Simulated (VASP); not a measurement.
Computed with PBE GGA, VASP's PBE PAW potentials (set 64) (plane waves; VASP).

Input for VASP

File KPOINTS:
```
Automatic mesh
0
Gamma
10 10 10
0 0 0
```

File POSCAR:
```
As
4.2570890
  0.8937203305  -0.4486238378  -0.0006446819
  0.8937203305   0.4486238378  -0.0006446819
  0.6599713698   0.0000000000   0.7566825730
As
2
direct
  0.2270880827   0.2270880827   0.2270880827
  0.7729119173   0.7729119173   0.7729119173
```

**INCAR**
```
ALGO  =  Normal
EDIFF  =  1E-7
ENCUT  =  480
GGA  =  PE
ISIF  =  2
ISMEAR  =  1
LASPH  =  T
LCHARG  =  F
LMAXMIX  =  4
LREAL  =  F
LWAVE  =  F
NELM  =  100
PREC  =  Accurate
SIGMA  =  0.1
SYSTEM  =  As
```

POTCAR, in this order: As (PBE.64 set). Program: vasp_std.

What VASP printed:

**OSZICAR**
```
       N       E                     dE             d eps       ncg     rms          rms(c)
DAV:   1     0.296624900478E+02    0.29662E+02   -0.40667E+03  5084   0.855E+02
DAV:   2    -0.813071574740E+01   -0.37793E+02   -0.36702E+02  7906   0.117E+02
DAV:   3    -0.933350564368E+01   -0.12028E+01   -0.12010E+01  5985   0.258E+01
DAV:   4    -0.933983924831E+01   -0.63336E-02   -0.63318E-02  6130   0.199E+00
DAV:   5    -0.933985729733E+01   -0.18049E-04   -0.18048E-04  5827   0.101E-01    0.292E+00
DAV:   6    -0.933397080288E+01    0.58865E-02   -0.41458E-03  5612   0.548E-01    0.175E+00
DAV:   7    -0.933085904661E+01    0.31118E-02   -0.95722E-03  5212   0.848E-01    0.957E-02
DAV:   8    -0.933099811254E+01   -0.13907E-03   -0.35633E-04  5292   0.139E-01    0.327E-02
DAV:   9    -0.933104822132E+01   -0.50109E-04   -0.74062E-05  5577   0.692E-02    0.874E-03
DAV:  10    -0.933104771821E+01    0.50311E-06   -0.67380E-06  5996   0.172E-02    0.304E-03
DAV:  11    -0.933104769045E+01    0.27763E-07   -0.85163E-07  5253   0.715E-03
   1 F= -.93310477E+01 E0= -.93309817E+01  d E =-.197841E-03
```

**OUTCAR**
```
------------------------ aborting loop because EDIFF is reached ----------------------------------------
  FORCE on cell =-STRESS in cart. coord.  units (eV):
  Direction    XX          YY          ZZ          XY          YZ          ZX
  --------------------------------------------------------------------------------------
  Total       -0.6991451     -0.5106470     -0.8664426      0.0000000      0.0000000      0.2056666
  in kB      -23.9132651    -17.4659550    -29.6354381      0.0000000      0.0000000      7.0345347
  external PRESSURE =     -23.6715527 kB  Pullay stress =       0.0000000 kB
  volume of cell :       46.84
      direct lattice vectors                 reciprocal lattice vectors
     3.804646988 -1.909831605 -0.002744468     0.131335607 -0.261803187 -0.114549672
     3.804646988  1.909831605 -0.002744468     0.131335607  0.261803187 -0.114549672
     2.809556859  0.000000000  3.221265058     0.000223792  0.000000000  0.310241854
 POSITION                                       TOTAL-FORCE (eV/Angst)
 -----------------------------------------------------------------------------------
      2.36600      0.00000      0.73026        -0.274222      0.000000     -0.060145
      8.05285      0.00000      2.48551         0.274222      0.000000      0.060145
 -----------------------------------------------------------------------------------
    total drift:                               -0.000000     -0.000000      0.000000
  FREE ENERGIE OF THE ION-ELECTRON SYSTEM (eV)
  ---------------------------------------------------
  free  energy   TOTEN  =        -9.3310476904 eV

  energy  without entropy=       -9.3308498490  energy(sigma->0) =       -9.33098174
```
(Selected blocks of OUTCAR.)

The compound is As in the a7 structure. This cell was strained or had an atom moved on purpose.
